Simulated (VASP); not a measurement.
All values below come from PBEsol GGA, VASP's PBE PAW potentials (set 64) (plane waves; VASP).

Input for VASP

File KPOINTS:
```
K-points
0
gamma
  7 7 4
0 0 0
```

**INCAR**
```
! general
SYSTEM   =  ZrS2
PREC     =  Accurate
ENCUT    =  500   ! plane-wave cut-off (eV)
LREAL    =  .False.   ! projection in real space or not
LASPH    =  .True.   ! aspherical one-centre terms

! electronic loop
EDIFF    =  1E-6
NELM     =  100
ALGO     =  Normal   ! blocked Davidson
LMAXMIX  =  4   ! l cut-off of mixed one-centre charges

! smearing
ISMEAR   =  0
SIGMA    =  0.05

! functional
GGA      =  PS   ! PBEsol

! ions
IBRION   =  2   ! conjugate gradients
NSW      =  40
ISIF     =  3   ! ions, shape and volume
EDIFFG   =  -0.02   ! ionic stop

! output
LWAVE    =  .False.
LCHARG   =  .False.
```

POSCAR:
```
ZrS2
1.0
  1.8148407611  -3.1433964275   0.0000000000
  1.8148407611   3.1433964275   0.0000000000
  0.0000000000   0.0000000000   5.8256044538
Zr S
1 2
Direct
  0.0000000000   0.0000000000   0.0000000000
  0.3333330000   0.6666670000   0.2494915354
  0.6666670000   0.3333330000   0.7505084646
```

POTCAR, in this order: Zr_sv S (PBE.64 set). Program: vasp_std.

The run wrote:

OUTCAR:
```
 ion  position               nearest neighbor table
   1  0.000  0.000  0.000-   2 2.55   3 2.55   3 2.55   2 2.55   3 2.55   2 2.55
   2  0.333  0.667  0.249-   1 2.55   1 2.55   1 2.55
   3  0.667  0.333  0.751-   1 2.55   1 2.55   1 2.55
  LATTYP: Found a hexagonal cell.
 ALAT       =     3.6296815409
 C/A-ratio  =     1.6049905172
 Subroutine PRICEL returns:
 Original cell was already a primitive cell.
 Subroutine GETGRP returns: Found 12 space group operations
The static configuration has the point symmetry D_3d.
The dynamic configuration has the point symmetry D_3d.
 Subroutine INISYM returns: Found 12 space group operations
 Subroutine IBZKPT returns following result:
 Found     28 irreducible k-points:

 Following reciprocal coordinates:
            Coordinates               Weight
  0.000000  0.000000  0.000000      1.000000
  0.142857 -0.000000  0.000000      6.000000
  0.285714 -0.000000  0.000000      6.000000
  0.428571 -0.000000  0.000000      6.000000
  0.142857  0.142857  0.000000      6.000000
  0.285714  0.142857  0.000000     12.000000
  0.428571  0.142857  0.000000      6.000000
...
```

**OSZICAR**
```
       N       E                     dE             d eps       ncg     rms          rms(c)
DAV:   1     0.166339420214E+03    0.16634E+03   -0.11998E+04   896   0.135E+03
DAV:   2    -0.154291125932E+02   -0.18177E+03   -0.17949E+03  1184   0.307E+02
DAV:   3    -0.243147249629E+02   -0.88856E+01   -0.88731E+01  1600   0.646E+01
DAV:   4    -0.244932231946E+02   -0.17850E+00   -0.17846E+00  1240   0.809E+00
DAV:   5    -0.244979060822E+02   -0.46829E-02   -0.46827E-02  1464   0.105E+00    0.177E+01
DAV:   6    -0.226365548236E+02    0.18614E+01   -0.76611E+00  1088   0.158E+01    0.856E+00
DAV:   7    -0.225558711677E+02    0.80684E-01   -0.64722E-01  1352   0.484E+00    0.347E+00
DAV:   8    -0.225551227687E+02    0.74840E-03   -0.71337E-02  1248   0.183E+00    0.809E-01
DAV:   9    -0.225548375868E+02    0.28518E-03   -0.82024E-03  1208   0.687E-01    0.402E-01
DAV:  10    -0.225549845887E+02   -0.14700E-03   -0.17303E-03  1384   0.318E-01    0.165E-01
DAV:  11    -0.225549368675E+02    0.47721E-04   -0.18974E-04  1232   0.975E-02    0.437E-02
DAV:  12    -0.225549522800E+02   -0.15412E-04   -0.50464E-05  1080   0.469E-02    0.224E-02
DAV:  13    -0.225549507903E+02    0.14897E-05   -0.37868E-06  1040   0.112E-02    0.968E-03
DAV:  14    -0.225549508710E+02   -0.80764E-07   -0.10206E-06   872   0.611E-03
   1 F= -.22554951E+02 E0= -.22554951E+02  d E =-.225550E+02
```

**OUTCAR**
```
------------------------ aborting loop because EDIFF is reached ----------------------------------------
  FORCE on cell =-STRESS in cart. coord.  units (eV):
  Direction    XX          YY          ZZ          XY          YZ          ZX
  --------------------------------------------------------------------------------------
  Total       -0.0240601     -0.0240601      0.0454366     -0.0000000     -0.0000000     -0.0000000
  in kB       -0.5799621     -0.5799621      1.0952369     -0.0000000     -0.0000000     -0.0000000
  external PRESSURE =      -0.0215624 kB  Pullay stress =       0.0000000 kB
  volume of cell :       66.47
      direct lattice vectors                 reciprocal lattice vectors
     1.814840761 -3.143396427  0.000000000     0.275506265 -0.159063615  0.000000000
     1.814840761  3.143396427  0.000000000     0.275506265  0.159063615  0.000000000
     0.000000000  0.000000000  5.825604454     0.000000000  0.000000000  0.171656007
 POSITION                                       TOTAL-FORCE (eV/Angst)
 -----------------------------------------------------------------------------------
      0.00000      0.00000      0.00000        -0.000000     -0.000000      0.000000
      1.81484      1.04780      1.45344         0.000000      0.000000     -0.015092
      1.81484     -1.04780      4.37217        -0.000000     -0.000000      0.015092
 -----------------------------------------------------------------------------------
    total drift:                                0.000000     -0.000000      0.000000
  FREE ENERGIE OF THE ION-ELECTRON SYSTEM (eV)
  ---------------------------------------------------
  free  energy   TOTEN  =       -22.5549508710 eV

  energy  without entropy=      -22.5549508710  energy(sigma->0) =      -22.55495087

 reached required accuracy - stopping structural energy minimisation
```
(Selected blocks of OUTCAR.)

File OUTCAR:
```
 val. band max:        4.8887359853   @ k =   0.0000   0.0000   0.0000

 cond. band min:       5.6736294063   @ k =   0.4286  -0.0000   0.5000


 Fermi energy:         5.1957806409

 k-point     1 :       0.0000    0.0000    0.0000
  band No.  band energies     occupation
      1     -43.9685      2.00000
      2     -22.0890      2.00000
      3     -21.9169      2.00000
      4     -21.9169      2.00000
      5      -7.9807      2.00000
      6      -6.3937      2.00000
      7       0.1986      2.00000
      8       2.0095      2.00000
      9       2.0095      2.00000
     10       4.7756      2.00000
     11       4.7756      2.00000
     12       4.8887      2.00000
     13       6.3704      0.00000
     14       6.3705      0.00000
     15       7.0873      0.00000
     16       9.7527      0.00000

 k-point     2 :       0.1429   -0.0000    0.0000
  band No.  band energies     occupation
      1     -43.9643      2.00000
      2     -22.0765      2.00000
      3     -21.9748      2.00000
      4     -21.9293      2.00000
      5      -7.7624      2.00000
      6      -6.4496      2.00000
      7       0.4938      2.00000
      8       1.8140      2.00000
      9       2.1350      2.00000
     10       3.5514      2.00000
     11       4.2529      2.00000
     12       4.8369      2.00000
     13       6.4148      0.00000
     14       6.9722      0.00000
     15       7.3388      0.00000
     16       9.4126      0.00000

 k-point     3 :       0.2857   -0.0000    0.0000
  band No.  band energies     occupation
      1     -43.9547      2.00000
      2     -22.1032      2.00000
      3     -22.0469      2.00000
      4     -21.9569      2.00000
      5      -7.2450      2.00000
      6      -6.5560      2.00000
      7       1.1320      2.00000
      8       1.6293      2.00000
      9       1.9688      2.00000
     10       2.3295      2.00000
     11       3.7062      2.00000
     12       4.0901      2.00000
     13       6.0971      0.00000
...
```

Without a dispersion term in the relaxation, distances and binding between the weakly bound layers, chains or molecules are unreliable, and so is what depends on them.

The compound is ZrS2 in the 1T layered structure. It was relaxed first.
